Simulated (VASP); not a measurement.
These are r2SCAN meta-GGA, VASP's PBE PAW potentials (set 64) (plane waves; VASP 6.6.1) values and carry that method's errors.

A VASP calculation is set up with these files.

POSCAR:
```
TiO
1
    2.7679440198    -0.0000000000     0.0000000000
   -1.3839720099     2.3971097801    -0.0000000000
   -0.0000000000     0.0000000000     5.7828260772
Ti O
2 2
Direct
  0.0000000000   1.0000000000   1.0000000000
  0.0000000000   1.0000000000   0.5000000000
  0.3333330000   0.6666670000   0.2500000000
  0.6666670000   0.3333330000   0.7500000000
```

**INCAR**
```
SYSTEM=TiO
PREC=Accurate; ENCUT=520; LREAL=.False.
LASPH=.True.
EDIFF=1E-7; NELM=100; ALGO=Normal
LMAXMIX=4; LMIXTAU=.True.
ISMEAR=-5
METAGGA=R2SCAN
ISIF=2
LWAVE=.False.; LCHARG=.False.; LORBIT=11
NEDOS=601
LEFG=.True.
```

**KPOINTS**
```
K-points
0
gamma
  14 14 6
0 0 0
```

KPOINTS_OPT:
```
k-points along high-symmetry lines
6
Line-mode
Reciprocal
  0.000000   0.000000   0.000000 ! GAMMA
  0.500000  -0.000000   0.000000 ! M

  0.500000  -0.000000   0.000000 ! M
  0.333333   0.333333   0.000000 ! K

  0.333333   0.333333   0.000000 ! K
  0.000000   0.000000   0.000000 ! GAMMA

  0.000000   0.000000   0.000000 ! GAMMA
  0.000000   0.000000   0.500000 ! A

  0.000000   0.000000   0.500000 ! A
  0.500000  -0.000000   0.500000 ! L

  0.500000  -0.000000   0.500000 ! L
  0.333333   0.333333   0.500000 ! H

  0.333333   0.333333   0.500000 ! H
  0.000000   0.000000   0.500000 ! A

  0.500000  -0.000000   0.500000 ! L
  0.500000  -0.000000   0.000000 ! M

  0.333333   0.333333   0.500000 ! H
  0.333333   0.333333   0.000000 ! K
```

POTCAR, in this order: Ti_sv O (PBE.64 set). Program: vasp_std.

Problem. What will the output report for the number of irreducible k-points (NKPTS), number of bands (NBANDS), largest plane-wave count, number of space-group operations, FFT grid (NGX, NGY, NGZ)?

Solution. 
The number of irreducible k-points (NKPTS) is 96. The number of bands (NBANDS) is 22 and the largest plane-wave count is 1046. The number of space-group operations is 24 and the FFT grid (NGX, NGY, NGZ) comes out as 24 × 24 × 48.

The structure was generated: TiO was put into the NiAs type type (P6_3/mmc), which need not be its known phase. It was relaxed first, which changed the volume by -32 %.
